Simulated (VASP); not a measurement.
## From an unnamed-code input to VASP: Na₂Te (strained antifluorite)

Unnamed-code input

```yaml
crystal:
  lattice:
    - [0.2333367176, 3.662442384, 3.662442384]
    - [3.662442384, 0.2333367176, 3.662442384]
    - [3.662442384, 3.662442384, 0.2333367176]
  atoms:
    - { symbol: Te, position: [0.0, 0.0, 0.0] }
    - { symbol: Na, position: [0.2437950777, 0.2437950777, 0.2437950777] }
    - { symbol: Na, position: [0.7562049223, 0.7562049223, 0.7562049223] }
kpoints:
  mp_grid: { grid: [6, 6, 6] }
  band_path:
    path:
      - [0.0, 0.0, 0.0]
      - [0.5, 0.0, 0.5]
      - [0.625, 0.25, 0.625]
      - [0.375, 0.375, 0.75]
      - [0.5, 0.5, 0.5]
      - [0.5, 0.25, 0.75]
    npoints: 1
hamiltonian:
  xc: pbe
scf:
  occupations: { method: fermi_dirac, width: 0.02 }
  n_extra_bands: 4
output:
  forces: true
  stress: true
  eigenvalues: true
```

Q: Translate this input to VASP.

A: 

INCAR

```
LREAL = .FALSE.
ISMEAR = -1
ENCUT = 520
NELM = 120
NBANDS = 17
LCHARG = .FALSE.
GGA = PE
SIGMA = 0.02
LASPH = .TRUE.
LWAVE = .FALSE.
EDIFF = 1E-7
NSW = 0
PREC = Accurate
IBRION = -1
ISIF = 2
```

KPOINTS

```
KPOINTS created by Atomic Simulation Environment
0
Gamma
6 6 6
0 0 0
```

KPOINTS_OPT

```
special points
6
Reciprocal
0.0000000000 0.0000000000 0.0000000000 1
0.5000000000 0.0000000000 0.5000000000 1
0.6250000000 0.2500000000 0.6250000000 1
0.3750000000 0.3750000000 0.7500000000 1
0.5000000000 0.5000000000 0.5000000000 1
0.5000000000 0.2500000000 0.7500000000 1
```

POSCAR

```
Te Na
 1.0000000000000000
     0.2333367176000000    3.6624423840000002    3.6624423840000002
     3.6624423840000002    0.2333367176000000    3.6624423840000002
     3.6624423840000002    3.6624423840000002    0.2333367176000000
 Te  Na
   1   2
Cartesian
 -0.0000000000000000 -0.0000000000000000  0.0000000000000000
  1.8426571943586592  1.8426571943586592  1.8426571943586589
  5.7155642912413427  5.7155642912413427  5.7155642912413427
```

VASP ran with the recommended PBE PAW datasets (20 valence electrons in the cell). Other inputs would serve too.

```json
{"": "gap between bands v and c", "unnamed code": "2.08 eV", "VASP": "2.07 eV"}
{"": "least direct gap", "unnamed code": "2.08 eV", "VASP": "2.07 eV"}
{"": "pressure", "unnamed code": "2.5 GPa", "VASP": "2.5 GPa"}
```

Datasets and cutoffs are each program's own. VASP's cell holds 20 valence electrons and the unnamed code's 34. The unnamed code's stress includes a Pulay correction; VASP's doesn't.

The PBE single point behind this (3 atoms in its input) took 65 s (wall time) on one MPI rank of Intel Xeon Platinum 8488C. Command: `mpirun -np 1 vasp_std`. The host was shared, so the time is rough.
